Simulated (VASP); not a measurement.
All values below come from optB88-vdW, VASP's PBE PAW potentials (set 64) (plane waves; VASP 6.6.1).

The input files of a VASP run:

KPOINTS:
```
Automatic mesh
0
Gamma
9 9 9
0 0 0
```

File POSCAR:
```
Be2C
3.1239010
  0.0000000000   0.7071068497   0.7071068497
  0.7071068497   0.0000000000   0.7071068497
  0.7071068497   0.7071068497   0.0000000000
Be C
2 1
Cart
  0.3535534249   0.3535534249   0.3535534249
  1.0606602746   1.0606602746   1.0606602746
  0.0000000000   0.0000000000   0.0000000000
```

### INCAR
```
# general
SYSTEM   = Be2C
PREC     = Accurate
ENCUT    = 520
LREAL    = F
LASPH    = T

# electronic loop
EDIFF    = 1E-7
NELM     = 100
ALGO     = Normal

# smearing
ISMEAR   = 0
SIGMA    = 0.05

# functional
GGA      = BO
LUSE_VDW = T
AGGAC    = 0.0
PARAM1   = 0.1833333333
PARAM2   = 0.22

# ions
ISIF     = 2

# output
LWAVE    = F
LCHARG   = F
```

POTCAR, in this order: Be C (PBE.64 set). Program: vasp_std.

The resulting files:

### OUTCAR
```
 ion  position               nearest neighbor table
   1  0.250  0.250  0.250-   3 1.91   3 1.91   3 1.91   3 1.91   2 2.21   2 2.21   2 2.21   2 2.21
                             2 2.21   2 2.21
   2  0.750  0.750  0.750-   3 1.91   3 1.91   3 1.91   3 1.91   1 2.21   1 2.21   1 2.21   1 2.21
                             1 2.21   1 2.21
   3  0.000  0.000  0.000-   2 1.91   2 1.91   2 1.91   1 1.91   2 1.91   1 1.91   1 1.91   1 1.91
  LATTYP: Found a face centered cubic cell.
 ALAT       =     4.4178635900
 Subroutine PRICEL returns:
 Original cell was already a primitive cell.
 Subroutine GETGRP returns: Found 48 space group operations
The static configuration has the point symmetry O_h .
The dynamic configuration has the point symmetry O_h .
 Subroutine INISYM returns: Found 48 space group operations
 Subroutine IBZKPT returns following result:
 Found     35 irreducible k-points:

 Following reciprocal coordinates:
            Coordinates               Weight
  0.000000  0.000000  0.000000      1.000000
  0.111111  0.000000  0.000000      8.000000
  0.222222  0.000000  0.000000      8.000000
  0.333333  0.000000  0.000000      8.000000
  0.444444  0.000000  0.000000      8.000000
  0.111111  0.111111  0.000000      6.000000
  0.222222  0.111111  0.000000     24.000000
  0.333333  0.111111  0.000000     24.000000
  0.444444  0.111111  0.000000     24.000000
 -0.444444  0.111111  0.000000     24.000000
 -0.333333  0.111111  0.000000     24.000000
 -0.222222  0.111111  0.000000     24.000000
 -0.111111  0.111111  0.000000     12.000000
  0.222222  0.222222  0.000000      6.000000
  0.333333  0.222222  0.000000     24.000000
  0.444444  0.222222  0.000000     24.000000
 -0.444444  0.222222  0.000000     24.000000
 -0.333333  0.222222  0.000000     24.000000
 -0.222222  0.222222  0.000000     12.000000
  0.333333  0.333333  0.000000      6.000000
  0.444444  0.333333  0.000000     24.000000
 -0.444444  0.333333  0.000000     24.000000
 -0.333333  0.333333  0.000000     12.000000
  0.444444  0.444444  0.000000      6.000000
 -0.444444  0.444444  0.000000     12.000000
  0.333333  0.222222  0.111111     24.000000
  0.444444  0.222222  0.111111     48.000000
 -0.444444  0.222222  0.111111     48.000000
  0.444444  0.333333  0.111111     24.000000
 -0.444444  0.333333  0.111111     48.000000
 -0.333333  0.333333  0.111111     48.000000
 -0.222222  0.333333  0.111111     24.000000
 -0.444444  0.444444  0.111111     24.000000
 -0.333333  0.444444  0.111111     24.000000
 -0.333333  0.444444  0.222222     24.000000
   k-points           NKPTS =     35   k-points in BZ     NKDIM =     35   number of bands    NBANDS=      8
   number of dos      NEDOS =    301   number of ions     NIONS =      3
   total plane-waves  NPLWV =  13824
   dimension x,y,z NGX =    24 NGY =   24 NGZ =   24
   dimension x,y,z NGXF=    48 NGYF=   48 NGZF=   48
   ions per type =               2   1
   PREC   = accura    normal or accurate (medium, high low for compatibility)
   ISTART =      0    job   : 0-new  1-cont  2-samecut
   ICHARG =      2    charge: 1-file 2-atom 10-const
   ISPIN  =      1    spin polarized calculation?
   LNONCOLLINEAR =      F non collinear calculations
   LSORBIT =      F    spin-orbit coupling
   INIWAV =      1    electr: 0-lowe 1-rand  2-diag
   ENCUT  =  520.0 eV  38.22 Ry    6.18 a.u.   5.81  5.81  5.81*2*pi/ulx,y,z
   NELM   =    100;   NELMIN=  2; NELMDL= -5     # of ELM steps
   EDIFF  = 0.1E-06   stopping-criterion for ELM
   LREAL  =      F    real-space projection
   NLSPLINE    = F    spline interpolate recip. space projectors
   LMAXMIX     =    2 max onsite mixed and CHGCAR
   VOSKOWN=      0    Vosko Wilk Nusair interpolation
   EDIFFG = 0.1E-05   stopping-criterion for IOM
...
```

### OSZICAR
```
       N       E                     dE             d eps       ncg     rms          rms(c)
DAV:   1     0.963019823383E+01    0.96302E+01   -0.41084E+03   560   0.921E+02
DAV:   2    -0.160617123103E+02   -0.25692E+02   -0.24143E+02   896   0.128E+02
DAV:   3    -0.164873829778E+02   -0.42567E+00   -0.42567E+00   648   0.185E+01
DAV:   4    -0.164895448575E+02   -0.21619E-02   -0.21619E-02   904   0.142E+00
DAV:   5    -0.164895462683E+02   -0.14108E-05   -0.14107E-05   648   0.220E-02    0.567E+00
DAV:   6    -0.153305715747E+02    0.11590E+01   -0.53876E+00   600   0.130E+01    0.202E+00
DAV:   7    -0.153015270914E+02    0.29044E-01   -0.13373E-01   840   0.299E+00    0.121E+00
DAV:   8    -0.152976194516E+02    0.39076E-02   -0.14254E-02   568   0.153E+00    0.191E-01
DAV:   9    -0.152976403101E+02   -0.20859E-04   -0.59360E-05   896   0.835E-02    0.155E-01
DAV:  10    -0.152977086236E+02   -0.68314E-04   -0.34363E-04   624   0.155E-01    0.240E-02
DAV:  11    -0.152976941814E+02    0.14442E-04   -0.82649E-05   624   0.517E-02    0.509E-03
DAV:  12    -0.152976948515E+02   -0.67013E-06   -0.22840E-06   688   0.163E-02    0.145E-03
DAV:  13    -0.152976950413E+02   -0.18983E-06   -0.28137E-07   736   0.364E-03    0.653E-04
DAV:  14    -0.152976950628E+02   -0.21441E-07   -0.13158E-08   352   0.886E-04
   1 F= -.15297695E+02 E0= -.15297695E+02  d E =-.745753E-13
```

OUTCAR:
```
------------------------ aborting loop because EDIFF is reached ----------------------------------------
  FORCE on cell =-STRESS in cart. coord.  units (eV):
  Direction    XX          YY          ZZ          XY          YZ          ZX
  --------------------------------------------------------------------------------------
  Total       -1.4175694     -1.4175694     -1.4175694      0.0000000      0.0000000      0.0000000
  in kB     -105.3605427   -105.3605427   -105.3605427      0.0000000      0.0000000      0.0000000
  external PRESSURE =    -105.3605427 kB  Pullay stress =       0.0000000 kB
  volume of cell :       21.56
      direct lattice vectors                 reciprocal lattice vectors
     0.000000000  2.208931795  2.208931795    -0.226353752  0.226353752  0.226353752
     2.208931795  0.000000000  2.208931795     0.226353752 -0.226353752  0.226353752
     2.208931795  2.208931795  0.000000000     0.226353752  0.226353752 -0.226353752
  FREE ENERGIE OF THE ION-ELECTRON SYSTEM (eV)
  ---------------------------------------------------
  free  energy   TOTEN  =       -15.2976950628 eV

  energy  without entropy=      -15.2976950628  energy(sigma->0) =      -15.29769506
```
(Selected blocks of OUTCAR.)

The compound is Be2C in the antifluorite structure. This cell is one point of a volume scan, at 1.06 of the reference volume.
